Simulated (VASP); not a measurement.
```
Li
1.0
   -1.76377     1.77121     1.72611
    1.76377    -1.77121     1.72611
    1.76377     1.77121    -1.72611
Li
1
Direct
  0.00000   0.00000   0.00000
```

The base run (VASP): PBE GGA, plane waves, VASP's PBE PAW potentials (set 64). Numerical set-up: 520 eV cut-off, 13×13×13 Γ-centred mesh, first-order Methfessel-Paxton smearing of 0.10 eV, potentials Li_sv.

The k-mesh is varied; ΔE counts from the base run. The base run still differs by about 2.6 meV/atom from the next densest mesh, so smaller ΔE don't show convergence, and the 0.2 meV/atom of the coarse mesh at KSPACING = 0.6 is a chance agreement. The base run took about 10 core-seconds. Costs are core time on shared hosts, one run each; read them as rough ratios.

Pressures at a finite cut-off, here 520 eV, hold a Pulay part, which wasn't tested here.

| setting | cost over the base run | electronic steps | ΔE (meV/atom) | pressure (GPa) |
|---|---|---|---|---|
| KGAMMA = .TRUE., KSPACING = 0.8, KPOINTS file removed | about 1/9 | 9 | 137.3 | -0.26 |
| KGAMMA = .FALSE., KSPACING = 0.6, KPOINTS file removed | about 1/8 | 9 | 0.2 | -0.88 |
| KGAMMA = .TRUE., KSPACING = 0.35, KPOINTS file removed | about 1/3 | 10 | 12.4 | -0.80 |
| KGAMMA = .FALSE., KSPACING = 0.3, KPOINTS file removed | about 1/2 | 10 | -2.4 | -0.85 |
| KGAMMA = .TRUE., KSPACING = 0.25, KPOINTS file removed | within a factor of 2 | 10 | -2.6 | -0.86 |
| base run | reference | 10 | 0.0 | -0.87 |

Left out are runs that failed, have no time on record or changed the cell.

The compound is Li in the bcc structure. The cell was not relaxed at this level, it is distorted from the ideal structure.
